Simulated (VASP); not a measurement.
# Mn in VASP: notebook

Runs on Mn. Level: LDA. Tasks: single point.

Everything below comes from runs of VASP 6.6.1. Logs are shortened: lines on timing, memory, paths and dates and some standing lists are left out, and cuts for length are marked.

## 1. The cell of the first run

The cell holds a slab with vacuum, 2 atoms: a = 3.109 Å, b = 6.218 Å, c = 14.000 Å, α = 90.00°, β = 90.00°, γ = 120.00°.

## 2. Single point, LDA, collinear spin, antiferromagnetic start

File INCAR:

```
  PREC = Accurate
  ENCUT = 520
  EDIFF = 1E-6
  ISMEAR = -1
  SIGMA = 0.1
  LREAL = F
  LASPH = T
  NELM = 150
  ALGO = Normal
  ISIF = 2
  LWAVE = F
  LCHARG = T
  ISPIN = 2
  MAGMOM = 4.2 -4.2
  LORBIT = 11
  LMAXMIX = 4
  LELF = T
  LVHAR = T
  NBANDS = 24
```

File KPOINTS:

```
regular mesh
0
Gamma
  12 6 1
```

File POSCAR:

```
Mn
1.0
    3.1089597400      0.0000000000      0.0000000000
   -3.1089597600      5.3848762500      0.0000000000
    0.0000000000      0.0000000000     14.0000000000
Mn
2
Direct
    0.0000000000      0.0000000000      0.5000000000
    0.0000000000      0.5000000000      0.5000000000
```

Potentials or basis: VASP PAW LDA potentials, release 64 (Mn_pv).

On the command line:

```sh
cat potpaw_LDA.64/Mn_pv/POTCAR > POTCAR
mpirun -np 1 vasp_std > vasp.out
```

OUTCAR:

```text
PREC = Accurate
   ENCUT = 520
   EDIFF = 1E-6
   ISMEAR = -1
   LREAL = F
   LASPH = T
   NELM = 150
   ISIF = 2
   ISPIN = 2
   LORBIT = 11

 ion  position               nearest neighbor table
   1  0.000  0.000  0.500-   2 3.11   2 3.11   2 3.11   2 3.11
   2  0.000  0.500  0.500-   1 3.11   1 3.11   1 3.11   1 3.11

  LATTYP: Found a simple orthorhombic cell.
 ALAT       =     3.1089597400
 B/A-ratio  =     1.7320508145
 C/A-ratio  =     4.5031139580

  Lattice vectors:

 A1 = (   3.1089597400,   0.0000000000,   0.0000000000)
 A2 = (  -0.0000000200,   5.3848762500,   0.0000000000)
 A3 = (   0.0000000000,   0.0000000000,  14.0000000000)

Analysis of symmetry for initial positions (statically):
=====================================================================
 Subroutine PRICEL returns following result:

  LATTYP: Found a hexagonal cell.
 ALAT       =     3.1089597400
 C/A-ratio  =     4.5031139580

  Lattice vectors:

 A1 = (   3.1089597400,   0.0000000000,   0.0000000000)
 A2 = (  -1.5544798800,   2.6924381250,   0.0000000000)
 A3 = (   0.0000000000,   0.0000000000,  14.0000000000)

   2 primitive cells build up your supercell.

 Routine SETGRP: Setting up the symmetry group for a
 simple orthorhombic supercell.

 Subroutine GETGRP returns: Found  8 space group operations
 (whereof  8 operations were pure point group operations)
 out of a pool of  8 trial point group operations.

The static configuration has the point symmetry D_2h.

Analysis of symmetry for dynamics (positions and initial velocities):
=====================================================================
 Subroutine PRICEL returns following result:

  LATTYP: Found a hexagonal cell.
 ALAT       =     3.1089597400
 C/A-ratio  =     4.5031139580

  Lattice vectors:

 A1 = (   3.1089597400,   0.0000000000,   0.0000000000)
 A2 = (  -1.5544798800,   2.6924381250,   0.0000000000)
 A3 = (   0.0000000000,   0.0000000000,  14.0000000000)

   2 primitive cells build up your supercell.

 Routine SETGRP: Setting up the symmetry group for a
 simple orthorhombic supercell.

 Subroutine GETGRP returns: Found  8 space group operations
 (whereof  8 operations were pure point group operations)
 out of a pool of  8 trial point group operations.

The dynamic configuration has the point symmetry D_2h.

Analysis of structural, dynamic, and magnetic symmetry:
=====================================================================
 Subroutine PRICEL returns following result:

  LATTYP: Found a hexagonal cell.
 ALAT       =     3.1089597400
 C/A-ratio  =     4.5031139580

  Lattice vectors:

 A1 = (   3.1089597400,   0.0000000000,   0.0000000000)
 A2 = (  -1.5544798800,   2.6924381250,   0.0000000000)
 A3 = (   0.0000000000,   0.0000000000,  14.0000000000)

   2 primitive cells build up your supercell.

 Routine SETGRP: Setting up the symmetry group for a
 simple orthorhombic supercell.

 Subroutine GETGRP returns: Found  8 space group operations
 (whereof  8 operations were pure point group operations)
 out of a pool of  8 trial point group operations.

The overall configuration has the point symmetry D_2h.

 Subroutine INISYM returns: Found  8 space group operations
 (whereof  8 operations are pure point group operations),
 and found     2 'primitive' translations

----------------------------------------------------------------------------------------

                                     Primitive cell

  volume of cell :     117.1895

  direct lattice vectors                    reciprocal lattice vectors
     3.108959740  0.000000000  0.000000000     0.321650997  0.185705290  0.000000000
    -1.554479880  2.692438125  0.000000000     0.000000000  0.371410578  0.000000000
     0.000000000  0.000000000 14.000000000     0.000000000  0.000000000  0.071428571

  length of vectors
     3.108959740  3.108959754 14.000000000     0.371410580  0.371410578  0.071428571

  position of ions in fractional coordinates (direct lattice)
     0.000000000  0.000000000  0.500000000

  ion indices of the primitive-cell ions
   primitive index   ion index
                 1           1

----------------------------------------------------------------------------------------

 KPOINTS: regular mesh

Automatic generation of k-mesh.
 Grid dimensions read from file:
 generate k-points for:   12    6    1

 Generating k-lattice:

  Cartesian coordinates                     Fractional coordinates (reciprocal lattice)
     0.026804250  0.015475441  0.000000000     0.083333333  0.000000000  0.000000000
     0.000000000  0.030950881  0.000000000     0.000000000  0.166666667  0.000000000
     0.000000000  0.000000000  0.071428571     0.000000000  0.000000000  1.000000000

  Length of vectors
     0.030950882  0.030950881  0.071428571

  Shift w.r.t. Gamma in fractional coordinates (k-lattice)
     0.000000000  0.000000000  0.000000000

 Subroutine IBZKPT returns following result:
 ===========================================

 Found     25 irreducible k-points:

 Following reciprocal coordinates:
            Coordinates               Weight
  0.000000  0.000000  0.000000      1.000000
  0.083333  0.000000  0.000000      4.000000
  0.166667  0.000000  0.000000      4.000000
  0.250000  0.000000  0.000000      4.000000
  0.333333 -0.000000  0.000000      4.000000
  0.416667  0.000000  0.000000      4.000000
[... 16 lines left out ...]
 -0.333333  0.333333  0.000000      2.000000
  0.000000  0.500000  0.000000      1.000000
   k-points           NKPTS =     25   k-points in BZ     NKDIM =     25   number of bands    NBANDS=     24
   number of dos      NEDOS =    301   number of ions     NIONS =      2
   total plane-waves  NPLWV = 124416
   dimension x,y,z NGX =    24 NGY =   48 NGZ =  108
   dimension x,y,z NGXF=    48 NGYF=   96 NGZF=  216
   ions per type =               2
   NGX,Y,Z   is equivalent  to a cutoff of  12.83, 12.83, 12.82 a.u.
   NGXF,Y,Z  is equivalent  to a cutoff of  25.67, 25.67, 25.65 a.u.
 SYSTEM =  unknown system
   PREC   = accura    normal or accurate (medium, high low for compatibility)
   ISTART =      0    job   : 0-new  1-cont  2-samecut
   ICHARG =      2    charge: 1-file 2-atom 10-const
   ISPIN  =      2    spin polarized calculation?
   LNONCOLLINEAR =      F non collinear calculations
   LSORBIT =      F    spin-orbit coupling
   LASPH  =      T    aspherical Exc in radial PAW
   ENCUT  =  520.0 eV  38.22 Ry    6.18 a.u.   5.78 11.56 26.03*2*pi/ulx,y,z
   NELM   =    150;   NELMIN=  2; NELMDL= -5     # of ELM steps
   EDIFF  = 0.1E-05   stopping-criterion for ELM
   LREAL  =      F    real-space projection
   EDIFFG = 0.1E-04   stopping-criterion for IOM
   NSW    =      0    number of steps for IOM
   IBRION =     -1    ionic relax: 0-MD 1-quasi-New 2-CG
   NFREE  =      0    steps in history (QN), initial steepest desc. (CG)
   ISIF   =      2    stress and relaxation
   ISYM   =      2    0-nonsym 1-usesym 2-fastsym
   POTIM  = 0.5000    time-step for ionic-motion
   TEBEG  =    0.0;   TEEND  =   0.0 temperature during run
   PSTRESS=    0.0 pullay stress
   NELECT =      26.0000    total number of electrons
   NUPDOWN=      -1.0000    fix difference up-down
   EMIN   =  10.00;   EMAX   =-10.00  energy-range for DOS
   EFERMI =   0.00;   METHOD = LEGACY
   ISMEAR =    -1;   SIGMA  =   0.10  broadening in eV -4-tet -1-fermi 0-gaus
   EFERMI_NEDOS =   21; number of points for ismear=-14 and -15
   IALGO  =     38    algorithm
   IMIX   =      4    mixing-type and parameters
     AMIX     =   0.40;   BMIX     =  1.00
     AMIX_MAG =   1.60;   BMIX_MAG =  1.00
  volume/ion in A,a.u.               =     117.19       790.83
  Fermi-wavevector in a.u.,A,eV,Ry     =   0.786610  1.486478  8.418684  0.618756
  Thomas-Fermi vector in A             =   1.891184
   LORBIT       =     11    0 simple, 1 ext, 2 COOP (PROOUT), +10 PAW based schemes
   GGA     = CA    functional components
   LHFCALC =     F    Hartree Fock is set to
   AEXX    =    0.0000 exact exchange contribution
   IVDW    =     0    specifies the selected vdW correction
   LEPSILON=     F    determine dielectric tensor
   LRPA    =     F    only Hartree local field effects (RPA)
 spin polarized calculation
  energy-cutoff  :      520.00
  volume of cell :      234.38
 maximum number of plane-waves:      6340
   NGX = 11   NGY = 23   NGZ = 53

 number of electron      25.9999993 magnetization       0.0000000

 number of electron      25.9999993 magnetization      -0.0000000

 Free energy of the ion-electron system (eV)
  ---------------------------------------------------
  ext. energy  EPLUGINS =         0.00000000
  ---------------------------------------------------
  free energy    TOTEN  =       -13.67348984 eV

  energy without entropy =      -13.53776298  energy(sigma->0) =      -13.60562641

 E-fermi :  -2.2357     XC(G=0):  -3.0836

 val. band max:       -2.2367222276   @ k =   0.5000   0.1667   0.0000
 cond. band min:      -2.2074227945   @ k =   0.0833   0.3333   0.0000
 fundamental gap:      0.0292994331
 Fermi energy:        -2.2357008752

 spin component 1

 k-point     1 :       0.0000    0.0000    0.0000
  band No.  band energies     occupation
      1     -52.5158      1.00000
      2     -52.0487      1.00000
      3     -52.0042      1.00000
      4     -48.3993      1.00000
      5     -48.2225      1.00000
      6     -48.1742      1.00000
[... 637 lines left out ...]
     23       3.5566      0.00000
     24       3.6715      0.00000

 [... further k-points ...]

 spin component 2

 k-point     1 :       0.0000    0.0000    0.0000
  band No.  band energies     occupation
      1     -52.5158      1.00000
      2     -52.0487      1.00000
      3     -52.0042      1.00000
      4     -48.3993      1.00000
      5     -48.2225      1.00000
      6     -48.1742      1.00000
[... 637 lines left out ...]
     23       3.5566      0.00000
     24       3.6715      0.00000

 [... further k-points ...]

------------------------ aborting loop because EDIFF is reached ----------------------------------------

  FORCE on cell =-STRESS in cart. coord.  units (eV):
  Direction    XX          YY          ZZ          XY          YZ          ZX
  --------------------------------------------------------------------------------------
  -------------------------------------------------------------------------------------
  Total       -6.0351635     -6.1763718     -0.0092030      0.0000000      0.0000000      0.0000000
  in kB      -41.2553962    -42.2206729     -0.0629100      0.0000002      0.0000000      0.0000000
  external PRESSURE =     -27.8463263 kB  Pullay stress =       0.0000000 kB

 VOLUME and BASIS-vectors are now :
 -----------------------------------------------------------------------------
  energy-cutoff  :      520.00
  volume of cell :      234.38
      direct lattice vectors                 reciprocal lattice vectors
     3.108959740  0.000000000  0.000000000     0.321650997  0.185705290  0.000000000
    -3.108959760  5.384876250  0.000000000     0.000000000  0.185705289  0.000000000
     0.000000000  0.000000000 14.000000000     0.000000000  0.000000000  0.071428571

 POSITION                                       TOTAL-FORCE (eV/Angst)
 -----------------------------------------------------------------------------------
      0.00000      0.00000      7.00000         0.000000      0.000000      0.000000
     -1.55448      2.69244      7.00000        -0.000000     -0.000000      0.000000
 -----------------------------------------------------------------------------------
    total drift:                               -0.000000      0.000000      0.000000

  FREE ENERGIE OF THE ION-ELECTRON SYSTEM (eV)
  ---------------------------------------------------
  free  energy   TOTEN  =       -13.6734898447 eV

  energy  without entropy=      -13.5377629832  energy(sigma->0) =      -13.60562641

 total charge

# of ion       s       p       d       tot
------------------------------------------
    1        0.327   6.082   4.885  11.294
    2        0.327   6.082   4.885  11.294
--------------------------------------------------
tot          0.654  12.165   9.769  22.587

 magnetization (x)

# of ion       s       p       d       tot
------------------------------------------
    1        0.055   0.027   3.968   4.050
    2       -0.055  -0.027  -3.968  -4.050
--------------------------------------------------
tot          0.000   0.000   0.000   0.000
```

Wall time 3.6 min (1 thread of Intel Xeon 6975P-C (Granite Rapids), shared host); peak memory 0.4 GiB.

Results:

```yaml
Free_energy: -13.6735 eV
Band_gap_on_the_k_mesh: zero (filled and empty bands overlap)
Net_moment: 0.00 μB per cell
Site_moments: Mn +4.05, -4.05 μB
Valence_electrons_inside_the_program's_atomic_spheres: Mn 11.29
```

Levels at points of the mesh, in eV from the Fermi level:
Spin up:
| k point | band 10 | band 11 | band 12 | band 13 | band 14 | band 15 | band 16 | band 17 |
| --- | --- | --- | --- | --- | --- | --- | --- | --- |
| (0.00, 0.00, 0.00) | -2.88 | -2.47 | -2.18 | -0.20 | 0.18 | 0.45 | 0.62 | 0.76 |
| (0.50, 0.00, 0.00) | -2.77 | -2.47 | -0.28 | 0.22 | 0.57 | 0.77 | 0.81 | 0.97 |
| (0.00, 0.50, 0.00) | -2.74 | -2.61 | -2.47 | -2.13 | -0.06 | 0.21 | 0.48 | 1.10 |
| (0.50, 0.50, 0.00) | -2.73 | -2.46 | -0.82 | -0.26 | 0.08 | 0.29 | 0.75 | 0.80 |
Spin down:
| k point | band 10 | band 11 | band 12 | band 13 | band 14 | band 15 | band 16 | band 17 |
| --- | --- | --- | --- | --- | --- | --- | --- | --- |
| (0.00, 0.00, 0.00) | -2.88 | -2.47 | -2.18 | -0.20 | 0.18 | 0.45 | 0.62 | 0.76 |
| (0.50, 0.00, 0.00) | -2.77 | -2.47 | -0.28 | 0.22 | 0.57 | 0.77 | 0.81 | 0.97 |
| (0.00, 0.50, 0.00) | -2.74 | -2.61 | -2.47 | -2.13 | -0.06 | 0.21 | 0.48 | 1.10 |
| (0.50, 0.50, 0.00) | -2.73 | -2.46 | -0.82 | -0.26 | 0.08 | 0.29 | 0.75 | 0.80 |

Caveat: there is no dipole correction, which matters where the two faces differ; the antiferromagnetic order is the one typed at the start, and another may lie lower.

## 3. Single point, LDA, collinear spin, antiferromagnetic start

This run uses another cell than the first one.

File INCAR:

```
PREC = Accurate ; ENCUT = 520
EDIFF = 1E-7 ; ISMEAR = -1
SIGMA = 0.1 ; LREAL = F
LASPH = T ; NELM = 150
ALGO = Normal ; ISIF = 2
LWAVE = F ; LCHARG = F
ISPIN = 2 ; MAGMOM = 4.2 -4.2
LORBIT = 11 ; LMAXMIX = 4
NBANDS = 24
```

KPOINTS is that of step 2.

File POSCAR:

```
Mn
1.0
    3.1699197400      0.0000000000      0.0000000000
   -3.1699197500      5.4904620600      0.0000000000
    0.0000000000      0.0000000000     14.0000000000
Mn
2
Direct
    0.0000000000      0.0000000000      0.5000000000
    0.0000000000      0.5000000000      0.5000000000
```

Potentials or basis: VASP PAW LDA potentials, release 64 (Mn_pv).

On the command line:

```sh
cat potpaw_LDA.64/Mn_pv/POTCAR > POTCAR
mpirun -np 1 vasp_std > vasp.out
```

Wall time 3 min (1 thread of Intel Xeon 6975P-C (Granite Rapids), shared host); peak memory 0.41 GiB.

Results (log left out):

* Free energy: -13.4361 eV
* Band gap on the k mesh: zero (filled and empty bands overlap)
* Net moment: 0.00 μB per cell
* Site moments: Mn +4.09, -4.09 μB
* Valence electrons inside the program's atomic spheres: Mn 11.28

Levels at points of the mesh, in eV from the Fermi level:
Spin up:
```tsv
k point	band 9	band 10	band 11	band 12	band 13	band 14	band 15	band 16	band 17	band 18
(0.00, 0.00, 0.00)	-2.95	-2.93	-2.57	-2.27	-0.20	0.21	0.43	0.58	0.70	1.09
(0.50, 0.00, 0.00)	-2.93	-2.84	-2.53	-0.35	0.22	0.51	0.73	0.76	0.90	1.08
(0.00, 0.50, 0.00)	-2.92	-2.69	-2.64	-2.57	-2.23	-0.03	0.22	0.46	1.04	1.09
(0.50, 0.50, 0.00)	-2.90	-2.81	-2.53	-0.81	-0.23	0.09	0.13	0.71	0.74	2.14
```
Spin down:
```csv
k point,band 11,band 12,band 13,band 14,band 15,band 16
"(0.00, 0.00, 0.00)",-2.57,-2.27,-0.20,0.21,0.43,0.58
"(0.50, 0.00, 0.00)",-2.53,-0.35,0.22,0.51,0.73,0.76
"(0.00, 0.50, 0.00)",-2.64,-2.57,-2.23,-0.03,0.22,0.46
"(0.50, 0.50, 0.00)",-2.53,-0.81,-0.23,0.09,0.13,0.71
```

Caveat: there is no dipole correction, which matters where the two faces differ; the antiferromagnetic order is the one typed at the start, and another may lie lower.

The gap in the log of VASP goes by the Fermi energy; the results here count the filled bands.